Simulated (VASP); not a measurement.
Level of theory: PBEsol GGA, VASP's PBE PAW potentials (set 64) (plane waves; VASP).

VASP input:

### KPOINTS
```
Automatic mesh
0
Gamma
6 6 6
0 0 0
```

### INCAR
```
SYSTEM  =  LiTaO3
PREC  =  Accurate; ENCUT  =  520; LREAL  =  .FALSE.
LASPH  =  .TRUE.
EDIFF  =  1E-7; NELM  =  100; ALGO  =  Normal
LMAXMIX  =  6
ISMEAR  =  0; SIGMA  =  0.01
GGA  =  PS
ISIF  =  2
LWAVE  =  .FALSE.; LCHARG  =  .FALSE.
DIPOL  =  0.123 0.137 0.151
LCALCPOL  =  .TRUE.
```

### POSCAR
```
LiTaO3
1
    2.5716038307     1.4847165701     4.5943081498
   -2.5716038307     1.4847165701     4.5943081498
   -0.0000000000    -2.9694321408     4.5943081505
Li Ta O
2 2 6
Direct
  0.7347835924   0.7347835924   0.7347835924
  0.2347835924   0.2347835924   0.2347835924
  0.0018785602   0.0018785602   0.0018785602
  0.5018785602   0.5018785602   0.5018785602
  0.7636949271   0.3798125009   0.1316434192
  0.1316434192   0.7636949271   0.3798125009
  0.3798125009   0.1316434192   0.7636949271
  0.6316434192   0.8798125009   0.2636949271
  0.8798125009   0.2636949271   0.6316434192
  0.2636949271   0.6316434192   0.8798125009
```

POTCAR, in this order: Li_sv Ta_pv O (PBE.64 set). Program: vasp_std.

What VASP printed:

**OUTCAR**
```
 ion  position               nearest neighbor table
   1  0.735  0.735  0.735-   7 1.96   5 1.96   6 1.96
   2  0.235  0.235  0.235-   8 1.96   9 1.96  10 1.96
   3  0.002  0.002  0.002-   9 1.95  10 1.95   8 1.95   6 2.02   5 2.02   7 2.02
   4  0.502  0.502  0.502-   5 1.95   6 1.95   7 1.95  10 2.02   9 2.02   8 2.02
   5  0.764  0.380  0.132-   4 1.95   1 1.96   3 2.02
   6  0.132  0.764  0.380-   4 1.95   1 1.96   3 2.02
   7  0.380  0.132  0.764-   4 1.95   1 1.96   3 2.02
   8  0.632  0.880  0.264-   3 1.95   2 1.96   4 2.02
   9  0.880  0.264  0.632-   3 1.95   2 1.96   4 2.02
  10  0.264  0.632  0.880-   3 1.95   2 1.96   4 2.02
  LATTYP: Found a trigonal (rhomboedric) cell.
 ALAT       =     5.4703927584
 COS(alpha) =     0.5580214880
 Subroutine PRICEL returns:
 Original cell was already a primitive cell.
 Subroutine GETGRP returns: Found  6 space group operations
The static configuration has the point symmetry C_3 .
 The point group associated with its full space group is C_3v.
The dynamic configuration has the point symmetry C_3 .
 Subroutine INISYM returns: Found  6 space group operations
 Subroutine IBZKPT returns following result:
 Found     32 irreducible k-points:

 Following reciprocal coordinates:
...
```

File OSZICAR:
```
       N       E                     dE             d eps       ncg     rms          rms(c)
DAV:   1     0.595781618788E+03    0.59578E+03   -0.35111E+04  2440   0.177E+03
DAV:   2    -0.541685460886E+02   -0.64995E+03   -0.62875E+03  3000   0.478E+02
DAV:   3    -0.100694244880E+03   -0.46526E+02   -0.46284E+02  3298   0.125E+02
DAV:   4    -0.103077567476E+03   -0.23833E+01   -0.23799E+01  4092   0.227E+01
DAV:   5    -0.103253343854E+03   -0.17578E+00   -0.17577E+00  3218   0.354E+00    0.521E+01
DAV:   6    -0.880887721423E+02    0.15165E+02   -0.75568E+01  2700   0.506E+01    0.207E+01
DAV:   7    -0.878126946490E+02    0.27608E+00   -0.38198E+00  2834   0.109E+01    0.121E+01
DAV:   8    -0.877100827317E+02    0.10261E+00   -0.58902E-01  2986   0.500E+00    0.110E+00
DAV:   9    -0.877041500951E+02    0.59326E-02   -0.49123E-02  3374   0.131E+00    0.309E-01
DAV:  10    -0.877035631060E+02    0.58699E-03   -0.10146E-02  2988   0.675E-01    0.115E-01
DAV:  11    -0.877036738119E+02   -0.11071E-03   -0.99339E-04  2818   0.207E-01    0.509E-02
DAV:  12    -0.877037049032E+02   -0.31091E-04   -0.12292E-04  3330   0.691E-02    0.959E-03
DAV:  13    -0.877037040905E+02    0.81267E-06   -0.10567E-05  3048   0.212E-02    0.361E-03
DAV:  14    -0.877037043144E+02   -0.22382E-06   -0.12251E-06  3076   0.664E-03    0.188E-03
DAV:  15    -0.877037042831E+02    0.31258E-07   -0.18475E-07  1754   0.295E-03
   1 F= -.87703704E+02 E0= -.87703704E+02  d E =-.103299-112
```

**OUTCAR**
```
------------------------ aborting loop because EDIFF is reached ----------------------------------------
  FORCE on cell =-STRESS in cart. coord.  units (eV):
  Direction    XX          YY          ZZ          XY          YZ          ZX
  --------------------------------------------------------------------------------------
  Total        0.7930610      0.7930610     -0.4729689     -0.0000000     -0.0000000      0.0000000
  in kB       12.0725291     12.0725303     -7.1998644     -0.0000000     -0.0000005      0.0000000
  external PRESSURE =       5.6483983 kB  Pullay stress =       0.0000000 kB
  volume of cell :      105.25
      direct lattice vectors                 reciprocal lattice vectors
     2.571603831  1.484716570  4.594308150     0.194431193  0.112254896  0.072553535
    -2.571603831  1.484716570  4.594308150    -0.194431193  0.112254896  0.072553535
     0.000000000 -2.969432141  4.594308150     0.000000000 -0.224509792  0.072553559
 POSITION                                       TOTAL-FORCE (eV/Angst)
 -----------------------------------------------------------------------------------
      0.00000      0.00000     10.12747        -0.000000     -0.000000     -0.158489
      0.00000      0.00000      3.23600        -0.000000     -0.000000     -0.158489
      0.00000      0.00000      0.02589        -0.000000     -0.000000     -0.097046
      0.00000      0.00000      6.91735        -0.000000     -0.000000     -0.097046
      0.98719      1.30688      5.85844         0.011257     -0.040973      0.085178
     -1.62539      0.20150      5.85844         0.029855      0.030235      0.085178
      0.63819     -1.50837      5.85844        -0.041112      0.010738      0.085178
     -0.63819      1.46106      8.15559         0.041112      0.010738      0.085178
      1.58441     -0.17784      8.15559        -0.011257     -0.040973      0.085178
     -0.94622     -1.28322      8.15559        -0.029855      0.030235      0.085178
 -----------------------------------------------------------------------------------
    total drift:                                0.000000      0.000002     -0.001267
  FREE ENERGIE OF THE ION-ELECTRON SYSTEM (eV)
  ---------------------------------------------------
  free  energy   TOTEN  =       -87.7037042831 eV

  energy  without entropy=      -87.7037042831  energy(sigma->0) =      -87.70370428

            Ionic dipole moment: p[ion]=(   -13.12547    -4.91738    13.56019 ) |e| Angst

 Total electronic dipole moment: p[elc]=(    -0.00000     0.00000     8.40180 ) |e| Angst
```
(Selected blocks of OUTCAR.)

The structure comes from a computed database's LiTaO3 entry (R3c); how it stands against other phases isn't given here. It was relaxed first.
